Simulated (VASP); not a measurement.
All values below come from r2SCAN meta-GGA, VASP's PBE PAW potentials (set 64) (plane waves; VASP 6.6.1).

VASP ran on this input.

### INCAR
```
SYSTEM = ZrN
PREC = Accurate
ENCUT = 520
EDIFF = 1E-7
NELM = 100
ALGO = Normal
LREAL = .FALSE.
LASPH = .TRUE.
ISMEAR = -5
METAGGA = R2SCAN
LMIXTAU = .TRUE.
LMAXMIX = 4
LWAVE = .FALSE.
LCHARG = .FALSE.
LORBIT = 11
NEDOS = 601
ISIF = 2
```

**KPOINTS_OPT**
```
k-points along high-symmetry lines
10
Line-mode
Reciprocal
  0.000000   0.000000   0.000000 ! GAMMA
  0.500000   0.000000   0.500000 ! X

  0.500000   0.000000   0.500000 ! X
  0.625000   0.250000   0.625000 ! U

  0.375000   0.375000   0.750000 ! K
  0.000000   0.000000   0.000000 ! GAMMA

  0.000000   0.000000   0.000000 ! GAMMA
  0.500000   0.500000   0.500000 ! L

  0.500000   0.500000   0.500000 ! L
  0.500000   0.250000   0.750000 ! W

  0.500000   0.250000   0.750000 ! W
  0.500000   0.000000   0.500000 ! X
```

KPOINTS:
```
Automatic mesh
0
G
15 15 15
0 0 0
```

### POSCAR
```
ZrN
2.2935710
  0.0000000000   1.0000001962   1.0000001962
  1.0000001962   0.0000000000   1.0000001962
  1.0000001962   1.0000001962   0.0000000000
Zr N
1 1
Cartesian
  0.0000000000   0.0000000000   0.0000000000
  1.0000001962   1.0000001962   1.0000001962
```

POTCAR, in this order: Zr_sv N (PBE.64 set). Program: vasp_std.

### Question
What does the run give for the energy per atom (σ→0), band gap (over mesh and band path)?

### Answer

```
Quantity                                                              Result
----------------------------------  ----------------------------------------
energy per atom (σ→0)                                        -17.919 eV/atom
band gap (over mesh and band path)  none (metal, semimetal or under 0.01 eV)
```

File OSZICAR:
```
...
DAV:  25    -0.358384480862E+02    0.26241E-05   -0.28990E-06  3976   0.166E-02    0.216E-02
DAV:  26    -0.358384452995E+02    0.27868E-05   -0.31234E-06  4024   0.160E-02    0.941E-03
DAV:  27    -0.358384450297E+02    0.26974E-06   -0.73738E-07  3904   0.812E-03    0.384E-03
DAV:  28    -0.358384448191E+02    0.21064E-06   -0.61353E-08  1456   0.288E-03    0.217E-03
DAV:  29    -0.358384452595E+02   -0.44042E-06   -0.10799E-07  1452   0.371E-03    0.321E-04
DAV:  30    -0.358384451828E+02    0.76666E-07   -0.24932E-08  1452   0.190E-03
   1 F= -.35838445E+02 E0= -.35838445E+02  d E =0.000000E+00
       N       E                     dE             ncg
```

The compound is ZrN in the rock salt structure. It was relaxed first. The electron count is odd and the run is not spin-polarised, which forces a metal.
